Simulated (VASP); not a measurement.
# B16N16O: single point with PBE+D3(BJ)

The system is B16N16O, a slab with vacuum.

```
CELL_PARAMETERS angstrom
10.04000 0.00000 0.00000
-5.02000 8.69490 0.00000
0.00000 0.00000 12.00000
ATOMIC_POSITIONS crystal
B 0.00121 0.99876 0.07508
B 0.00110 0.24859 0.07725
B 0.99943 0.49746 0.08491
B 0.00231 0.75032 0.08190
B 0.24964 0.99765 0.08189
B 0.25128 0.24832 0.07655
B 0.25163 0.49753 0.08262
B 0.25009 0.74986 0.11416
B 0.50251 0.00055 0.08490
B 0.50111 0.24861 0.08193
B 0.50153 0.49843 0.07976
B 0.50243 0.74832 0.08264
B 0.75138 0.99887 0.07726
B 0.75109 0.24888 0.07978
B 0.75136 0.49885 0.08194
B 0.75165 0.74869 0.07657
N 0.16772 0.08241 0.07528
N 0.16798 0.33173 0.07672
N 0.16646 0.57922 0.08651
N 0.16628 0.83367 0.08582
N 0.41801 0.08215 0.08525
N 0.41797 0.33192 0.07921
N 0.41825 0.58173 0.08182
N 0.42073 0.83350 0.08648
N 0.66828 0.08259 0.07929
N 0.66790 0.33207 0.08167
N 0.66805 0.58200 0.07922
N 0.66822 0.83198 0.07674
N 0.91771 0.08225 0.07609
N 0.91737 0.33168 0.07928
N 0.91782 0.58197 0.08526
N 0.91755 0.83225 0.07531
O 0.26911 0.73104 0.23506
```

The cell was built by a generator and needn't be a form met in nature.

```
Program             : VASP 6.6.1
Task                : single point
Functional          : PBE
Dispersion          : D3(BJ)
Potentials or basis : VASP PAW PBE potentials, release 64 (B, N, O)
Cutoff              : 520 eV
k mesh              : 1 × 1 × 1
Occupations         : fermi-dirac, width 0.05 eV
Spin                : collinear spin, typed start
```

The largest force is 0.108 eV/Å. The band gap on the k mesh is 0.55 eV, direct. The net moment is 2.00 μB per cell. The site moments are B +0.00, -0.00, -0.03; N +0.00, +0.01, +0.23, +0.03, +0.02; O +0.94 μB and the valence electrons inside the program's atomic spheres are B 2.16, 2.17, 2.12; N 4.02, 4.01, 3.95, 4.03, 4.00; O 4.83. The dispersion energy per atom is -0.078 eV.

Forces in eV/Å, atoms in the order of the input:
```
B    0.004 -0.003  0.000
B   -0.002 -0.006 -0.003
B   -0.028 -0.005  0.003
B    0.008  0.002 -0.001
B    0.005 -0.010  0.000
B    0.002 -0.007 -0.002
B    0.024 -0.005  0.004
B   -0.030  0.022 -0.101
B   -0.008  0.018  0.002
B    0.001  0.001  0.001
B    0.000  0.002  0.001
B    0.014 -0.011  0.001
B    0.001  0.001 -0.002
B   -0.006  0.000 -0.002
B   -0.003  0.000  0.000
B    0.003  0.002 -0.001
N   -0.005  0.010  0.000
N   -0.004  0.008  0.000
N    0.007  0.007  0.003
N   -0.007  0.006  0.002
N    0.008 -0.002  0.000
N   -0.002  0.001  0.001
N   -0.007 -0.003 -0.006
N    0.001 -0.009  0.003
N    0.000 -0.004  0.000
N    0.001 -0.001 -0.002
N   -0.002  0.000  0.001
N   -0.004 -0.001  0.000
N   -0.005  0.007  0.000
N    0.007  0.007  0.000
N    0.011 -0.011  0.000
N   -0.007 -0.002 -0.001
O    0.022 -0.016  0.098
```

Levels at points of the mesh, in eV from the valence-band top:
Spin up:
| k point | band 65 | band 66 | band 67 | band 68 | band 69 | band 70 | band 71 | band 72 |
| --- | --- | --- | --- | --- | --- | --- | --- | --- |
| (0.00, 0.00, 0.00) | -0.89 | -0.69 | -0.58 | -0.14 | 4.89 | 4.92 | 4.97 | 5.16 |
Spin down:
```
           k point  band 64  band 65  band 66  band 67  band 68  band 69
(0.00, 0.00, 0.00)    -0.81    -0.76     0.00     0.55     0.92     4.95
```

It took 12 min on 1 thread of Intel(R) Xeon(R) Platinum 8488C (Sapphire Rapids), with other jobs on the host, peak memory 1.5 GiB.
